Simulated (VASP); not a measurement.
VASP runs on Pt (fcc) share one base input (PBE GGA, plane waves, VASP's PBE PAW potentials (set 64)) and change the settings named in each case.

KPOINTS:
```
Automatic mesh
0
Gamma
14 14 14
0 0 0
```

### INCAR
```
SYSTEM  =  Pt
PREC  =  Accurate; ENCUT  =  400; LREAL  =  .FALSE.
LASPH  =  .TRUE.
EDIFF  =  1E-6; NELM  =  100; ALGO  =  Normal
LMAXMIX  =  6
ISMEAR  =  1; SIGMA  =  0.1
GGA  =  PE
ISIF  =  2
LWAVE  =  .FALSE.; LCHARG  =  .FALSE.
```

**POSCAR**
```
Pt
3.99840
  0.0000000000   0.5000000000   0.5000000000
  0.5000000000   0.0000000000   0.5000000000
  0.5000000000   0.5000000000   0.0000000000
Pt
1
Cartesian
  0.0000000000   0.0000000000   0.0000000000
```

POTCAR, in this order: Pt (PBE.64 set). Program: vasp_std.

```json
[
 {"change": "base run", "E(σ→0) (eV/atom)": "-6.0983", "−TS (eV)": "0.0004"},
 {"change": "ISMEAR = 0, NELECT = 9.5, SIGMA = 0.05", "E(σ→0) (eV/atom)": "-11.0212", "−TS (eV)": "-0.0038"},
 {"change": "ISMEAR = 0, NELECT = 9.9, SIGMA = 0.05", "E(σ→0) (eV/atom)": "-7.1071", "−TS (eV)": "-0.0027"},
 {"change": "ISMEAR = 0, NELECT = 9.98, SIGMA = 0.05", "E(σ→0) (eV/atom)": "-6.3010", "−TS (eV)": "-0.0025"},
 {"change": "ISMEAR = 0, NELECT = 10.02, SIGMA = 0.05", "E(σ→0) (eV/atom)": "-5.8949", "−TS (eV)": "-0.0022"},
 {"change": "ISMEAR = 0, NELECT = 10.1, SIGMA = 0.05", "E(σ→0) (eV/atom)": "-5.0754", "−TS (eV)": "-0.0020"},
 {"change": "ISMEAR = 0, NELECT = 10.5, SIGMA = 0.05", "E(σ→0) (eV/atom)": "-0.8342", "−TS (eV)": "-0.0008"}
]
```
 Charged cells carry a uniform compensating background. Their total energies depend on the arbitrary zero of the average electrostatic potential, so differences between electron counts are not ionization energies or electron affinities and don't show which charge is more stable. Unless said otherwise, spin-orbit coupling is left out, though it shifts the bands of the heavy elements here.

Left out are runs that ran out of time, are held back, or changed the cell or the kind of run, fixed moments of cells without a moment, rows past the twelfth, gaps on odd meshes, pressures of charged cells and columns that move by less than the noise.

The compound is Pt in the fcc structure. The cell was not relaxed at this level.
